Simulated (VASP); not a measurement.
# ZrGeS (P4/nmm) in VASP: single point with r2SCAN

Aim: the single point of ZrGeS with r2SCAN.

Everything below comes from runs of VASP 6.6.1. Logs are shortened: lines on timing, memory, paths and dates and some standing lists are left out, and cuts for length are marked.

**1. The cell of the first run**

The structure is tetragonal, space group P4/nmm (No. 129). Conventional cell: a = 3.599 Å, b = 3.599 Å, c = 7.915 Å, α = 90.00°, β = 90.00°, γ = 90.00°. Within 3.6 Å of Ge (site symmetry -4m2) lie 8 Ge at 2.54 to 3.60 Å and 4 Zr at 2.82 Å and 4 S at 3.53 Å. Within 3.6 Å of Zr (site symmetry 4mm) lie 5 S at 2.68 to 2.71 Å and 4 Ge at 2.82 Å and 4 Zr at 3.60 Å. Within 3.6 Å of S (site symmetry 4mm) lie 5 Zr at 2.68 to 2.71 Å and 8 S at 3.15 to 3.60 Å and 4 Ge at 3.53 Å.

**2. Single point, r2SCAN**

Contents of POSCAR:

```
ZrGeS
1.0
    3.5986470000      0.0000000000      0.0000000000
    0.0000000000      3.5986470000      0.0000000000
    0.0000000000      0.0000000000      7.9150290000
Ge Zr S
2 2 2
Direct
    0.0000000000      0.0000000000      0.0000000000
    0.5000000000      0.5000000000      0.0000000000
    0.0000000000      0.5000000000      0.2750000000
    0.5000000000      0.0000000000      0.7250000000
    0.0000000000      0.5000000000      0.6170000000
    0.5000000000      0.0000000000      0.3830000000
```

Contents of INCAR.step1:

```
ALGO = Normal ; EDIFF = 1E-4
ENCUT = 520 ; GGA = PE
ISMEAR = -1 ; LASPH = T
LCHARG = F ; LREAL = F
LWAVE = T ; NBANDS = 41
NELM = 60 ; PREC = Accurate
SIGMA = 0.0255
```

Contents of INCAR.step2:

```
ALGO = Normal ; EDIFF = 1E-6
ENCUT = 520 ; ISIF = 2
ISMEAR = -1 ; ISTART = 1
LASPH = T ; LCHARG = F
LMIXTAU = T ; LREAL = F
LWAVE = F ; METAGGA = R2SCAN
NBANDS = 41 ; NELM = 60
PREC = Accurate ; SIGMA = 0.0255
```

Contents of KPOINTS:

```
k-points
0
Gamma
  9 9 5
```

Potentials or basis: VASP PAW PBE potentials, release 64 (Ge_d, Zr_sv, S).

Run with:

```console
$ cat potpaw_PBE.64/Ge_d/POTCAR potpaw_PBE.64/Zr_sv/POTCAR potpaw_PBE.64/S/POTCAR > POTCAR
$ cp INCAR.step1 INCAR
$ mpirun -np 1 vasp_std > vasp.out
$ cp INCAR.step2 INCAR
$ mpirun -np 1 vasp_std > vasp.out
```

OUTCAR:

```text
EDIFF = 1E-6
   ENCUT = 520
   ISIF = 2
   ISMEAR = -1
   ISTART = 1
   LASPH = T
   LREAL = F
   METAGGA = R2SCAN
   NELM = 60
   PREC = Accurate

 ion  position               nearest neighbor table
   1  0.000  0.000  0.000-   2 2.54   2 2.54   2 2.54   2 2.54   3 2.82   4 2.82   4 2.82   3 2.82

   2  0.500  0.500  0.000-   1 2.54   1 2.54   1 2.54   1 2.54   4 2.82   4 2.82   3 2.82   3 2.82

   3  0.000  0.500  0.275-   6 2.68   6 2.68   6 2.68   6 2.68   5 2.71   1 2.82   2 2.82   2 2.82
                             1 2.82
   4  0.500  0.000  0.725-   5 2.68   5 2.68   5 2.68   5 2.68   6 2.71   1 2.82   1 2.82   2 2.82
                             2 2.82
   5  0.000  0.500  0.617-   4 2.68   4 2.68   4 2.68   4 2.68   3 2.71
   6  0.500  0.000  0.383-   3 2.68   3 2.68   3 2.68   3 2.68   4 2.71

  LATTYP: Found a simple tetragonal cell.
 ALAT       =     3.5986470000
 C/A-ratio  =     2.1994457917

  Lattice vectors:

 A1 = (   3.5986470000,   0.0000000000,   0.0000000000)
 A2 = (   0.0000000000,   3.5986470000,   0.0000000000)
 A3 = (   0.0000000000,   0.0000000000,   7.9150290000)

Analysis of symmetry for initial positions (statically):
=====================================================================
 Subroutine PRICEL returns:
 Original cell was already a primitive cell.

 Routine SETGRP: Setting up the symmetry group for a
 simple tetragonal supercell.

 Subroutine GETGRP returns: Found 16 space group operations
 (whereof  8 operations were pure point group operations)
 out of a pool of 16 trial point group operations.

The static configuration has the point symmetry D_2d.
 The point group associated with its full space group is D_4h.

Analysis of symmetry for dynamics (positions and initial velocities):
=====================================================================
 Subroutine PRICEL returns:
 Original cell was already a primitive cell.

 Routine SETGRP: Setting up the symmetry group for a
 simple tetragonal supercell.

 Subroutine GETGRP returns: Found 16 space group operations
 (whereof  8 operations were pure point group operations)
 out of a pool of 16 trial point group operations.

The dynamic configuration has the point symmetry D_2d.
 The point group associated with its full space group is D_4h.

 Subroutine INISYM returns: Found 16 space group operations
 (whereof  8 operations are pure point group operations),
 and found     1 'primitive' translations

----------------------------------------------------------------------------------------

                                     Primitive cell

  volume of cell :     102.5017

  direct lattice vectors                    reciprocal lattice vectors
     3.598647000  0.000000000  0.000000000     0.277882215  0.000000000  0.000000000
     0.000000000  3.598647000  0.000000000     0.000000000  0.277882215  0.000000000
     0.000000000  0.000000000  7.915029000     0.000000000  0.000000000  0.126341925

  length of vectors
     3.598647000  3.598647000  7.915029000     0.277882215  0.277882215  0.126341925

  position of ions in fractional coordinates (direct lattice)
     0.000000000  0.000000000  0.000000000
     0.500000000  0.500000000  0.000000000
     0.000000000  0.500000000  0.275000000
     0.500000000  0.000000000  0.725000000
     0.000000000  0.500000000  0.617000000
     0.500000000  0.000000000  0.383000000

  ion indices of the primitive-cell ions
   primitive index   ion index
                 1           1
                 2           2
                 3           3
                 4           4
                 5           5
                 6           6

----------------------------------------------------------------------------------------

 KPOINTS: k-points

Automatic generation of k-mesh.
 Grid dimensions read from file:
 generate k-points for:    9    9    5

 Generating k-lattice:

  Cartesian coordinates                     Fractional coordinates (reciprocal lattice)
     0.030875802  0.000000000  0.000000000     0.111111111  0.000000000  0.000000000
     0.000000000  0.030875802  0.000000000     0.000000000  0.111111111  0.000000000
     0.000000000  0.000000000  0.025268385     0.000000000  0.000000000  0.200000000

  Length of vectors
     0.030875802  0.030875802  0.025268385

  Shift w.r.t. Gamma in fractional coordinates (k-lattice)
     0.000000000  0.000000000  0.000000000

 Subroutine IBZKPT returns following result:
 ===========================================

 Found     45 irreducible k-points:

 Following reciprocal coordinates:
            Coordinates               Weight
  0.000000  0.000000  0.000000      1.000000
  0.111111  0.000000  0.000000      4.000000
  0.222222  0.000000  0.000000      4.000000
  0.333333  0.000000  0.000000      4.000000
  0.444444  0.000000  0.000000      4.000000
  0.111111  0.111111  0.000000      4.000000
[... 16 lines left out ...]
  0.333333  0.111111  0.200000     16.000000
  0.444444  0.111111  0.200000     16.000000
 [... further k-points ...]
   k-points           NKPTS =     45   k-points in BZ     NKDIM =     45   number of bands    NBANDS=     41
   number of dos      NEDOS =    301   number of ions     NIONS =      6
   total plane-waves  NPLWV =  47040
   dimension x,y,z NGX =    28 NGY =   28 NGZ =   60
   dimension x,y,z NGXF=    56 NGYF=   56 NGZF=  120
   ions per type =               2   2   2
   NGX,Y,Z   is equivalent  to a cutoff of  12.94, 12.94, 12.60 a.u.
   NGXF,Y,Z  is equivalent  to a cutoff of  25.87, 25.87, 25.20 a.u.
 SYSTEM =  unknown system
   PREC   = accura    normal or accurate (medium, high low for compatibility)
   ISTART =      1    job   : 0-new  1-cont  2-samecut
   ICHARG =      0    charge: 1-file 2-atom 10-const
   ISPIN  =      1    spin polarized calculation?
   LNONCOLLINEAR =      F non collinear calculations
   LSORBIT =      F    spin-orbit coupling
   LASPH  =      T    aspherical Exc in radial PAW
   ENCUT  =  520.0 eV  38.22 Ry    6.18 a.u.   6.69  6.69 14.72*2*pi/ulx,y,z
   NELM   =     60;   NELMIN=  2; NELMDL=  0     # of ELM steps
   EDIFF  = 0.1E-05   stopping-criterion for ELM
   LREAL  =      F    real-space projection
   EDIFFG = 0.1E-04   stopping-criterion for IOM
   NSW    =      0    number of steps for IOM
   IBRION =     -1    ionic relax: 0-MD 1-quasi-New 2-CG
   NFREE  =      0    steps in history (QN), initial steepest desc. (CG)
   ISIF   =      2    stress and relaxation
   ISYM   =      2    0-nonsym 1-usesym 2-fastsym
   POTIM  = 0.5000    time-step for ionic-motion
   TEBEG  =    0.0;   TEEND  =   0.0 temperature during run
   PSTRESS=    0.0 pullay stress
   NELECT =      64.0000    total number of electrons
   NUPDOWN=      -1.0000    fix difference up-down
   EMIN   =  10.00;   EMAX   =-10.00  energy-range for DOS
   EFERMI =   0.00;   METHOD = LEGACY
   ISMEAR =    -1;   SIGMA  =   0.03  broadening in eV -4-tet -1-fermi 0-gaus
   EFERMI_NEDOS =   21; number of points for ismear=-14 and -15
   IALGO  =     38    algorithm
   IMIX   =      4    mixing-type and parameters
     AMIX     =   0.40;   BMIX     =  1.00
     AMIX_MAG =   1.60;   BMIX_MAG =  1.00
  volume/ion in A,a.u.               =      17.08       115.29
  Fermi-wavevector in a.u.,A,eV,Ry     =   1.399237  2.644174 26.638344  1.957863
  Thomas-Fermi vector in A             =   2.522316
   LORBIT       =      0    0 simple, 1 ext, 2 COOP (PROOUT), +10 PAW based schemes
   METAGGA = R2SCAN    functional components
   LHFCALC =     F    Hartree Fock is set to
   AEXX    =    0.0000 exact exchange contribution
   IVDW    =     0    specifies the selected vdW correction
   LEPSILON=     F    determine dielectric tensor
   LRPA    =     F    only Hartree local field effects (RPA)
 non-spin polarized calculation
  energy-cutoff  :      520.00
  volume of cell :      102.50
 maximum number of plane-waves:      2785
 NGX is ok and might be reduce to    28
   NGX = 13   NGY = 13   NGZ = 29

 number of electron      64.0000009 magnetization

 Free energy of the ion-electron system (eV)
  ---------------------------------------------------
  ext. energy  EPLUGINS =         0.00000000
  ---------------------------------------------------
  free energy    TOTEN  =       -97.04925400 eV

  energy without entropy =      -97.04772192  energy(sigma->0) =      -97.04848796

 E-fermi :   9.8836     XC(G=0): -12.4758

 val. band max:        9.8723864784   @ k =   0.4444   0.0000   0.4000
 cond. band min:       9.9334429743   @ k =   0.2222   0.1111   0.4000
 fundamental gap:      0.0610564959
 Fermi energy:         9.8835907903

 k-point     1 :       0.0000    0.0000    0.0000
  band No.  band energies     occupation
      1     -41.6536      2.00000
      2     -41.6511      2.00000
      3     -19.0909      2.00000
      4     -19.0193      2.00000
      5     -18.9534      2.00000
      6     -18.9534      2.00000
[... 33 lines left out ...]
     40      13.8068      0.00000
     41      13.8068      0.00000

 k-point     2 :       0.1111    0.0000    0.0000
  band No.  band energies     occupation
      1     -41.6520      2.00000
      2     -41.6497      2.00000
      3     -19.0862      2.00000
      4     -19.0183      2.00000
      5     -18.9802      2.00000
      6     -18.9759      2.00000
[... 33 lines left out ...]
     40      13.3312      0.00000
     41      13.9015      0.00000

 k-point     3 :       0.2222    0.0000    0.0000
  band No.  band energies     occupation
      1     -41.6479      2.00000
      2     -41.6461      2.00000
      3     -19.0786      2.00000
      4     -19.0484      2.00000
      5     -19.0374      2.00000
      6     -19.0155      2.00000
[... 875 lines left out ...]
      2     -41.6407      2.00000
      3     -19.1214      2.00000
      4     -19.1194      2.00000
      5     -19.0411      2.00000
      6     -19.0155      2.00000
[... 33 lines left out ...]
     40      13.4161      0.00000
     41      14.1776      0.00000

 k-point    24 :       0.4444    0.1111    0.2000
  band No.  band energies     occupation
      1     -41.6385      2.00000
      2     -41.6382      2.00000
      3     -19.1678      2.00000
      4     -19.1673      2.00000
      5     -19.0279      2.00000
      6     -19.0186      2.00000
[... 33 lines left out ...]
     40      13.5158      0.00000
     41      14.0475      0.00000

 [... further k-points ...]

------------------------ aborting loop because EDIFF is reached ----------------------------------------

  FORCE on cell =-STRESS in cart. coord.  units (eV):
  Direction    XX          YY          ZZ          XY          YZ          ZX
  --------------------------------------------------------------------------------------
  -------------------------------------------------------------------------------------
  Total        3.2872050      3.2872050      4.5472786      0.0000000      0.0000000      0.0000000
  in kB       51.3814509     51.3814509     71.0773356      0.0000000      0.0000000      0.0000000
  external PRESSURE =      57.9467458 kB  Pullay stress =       0.0000000 kB

 VOLUME and BASIS-vectors are now :
 -----------------------------------------------------------------------------
  energy-cutoff  :      520.00
  volume of cell :      102.50
      direct lattice vectors                 reciprocal lattice vectors
     3.598647000  0.000000000  0.000000000     0.277882215  0.000000000  0.000000000
     0.000000000  3.598647000  0.000000000     0.000000000  0.277882215  0.000000000
     0.000000000  0.000000000  7.915029000     0.000000000  0.000000000  0.126341925

 POSITION                                       TOTAL-FORCE (eV/Angst)
 -----------------------------------------------------------------------------------
      0.00000      0.00000      0.00000         0.000000     -0.000000      0.000000
      1.79932      1.79932      0.00000         0.000000     -0.000000      0.000000
      0.00000      1.79932      2.17663         0.000000      0.000000      0.166252
      1.79932      0.00000      5.73840         0.000000      0.000000     -0.166252
      0.00000      1.79932      4.88357         0.000000     -0.000000      0.396990
      1.79932      0.00000      3.03146         0.000000     -0.000000     -0.396990
 -----------------------------------------------------------------------------------
    total drift:                                0.000000      0.000000      0.000000

  FREE ENERGIE OF THE ION-ELECTRON SYSTEM (eV)
  ---------------------------------------------------
  free  energy   TOTEN  =       -97.0492540029 eV

  energy  without entropy=      -97.0477219225  energy(sigma->0) =      -97.04848796
```

Run time: 10 min. Hardware: 1 thread of AMD EPYC 7R13 (Zen 3), shared host; peak memory 0.29 GiB.

Results:

```yaml
Free_energy: -97.0493 eV
Pressure: 5.8 GPa
Largest_force: 0.397 eV/Å
Band_gap_on_the_k_mesh: zero (bands 32 and 33 overlap by 0.12 eV)
```

Forces on the atoms (eV/Å):
```
Ge   0.000  0.000  0.000
Ge   0.000  0.000  0.000
Zr   0.000  0.000  0.166
Zr   0.000  0.000 -0.166
S    0.000  0.000  0.397
S    0.000  0.000 -0.397
```

Caveat: the cell stands under pressure; the PAW data sets were made with another functional, which shifts forces and pressure a little.

The gap in the log of VASP goes by the Fermi energy; the results here count the filled bands.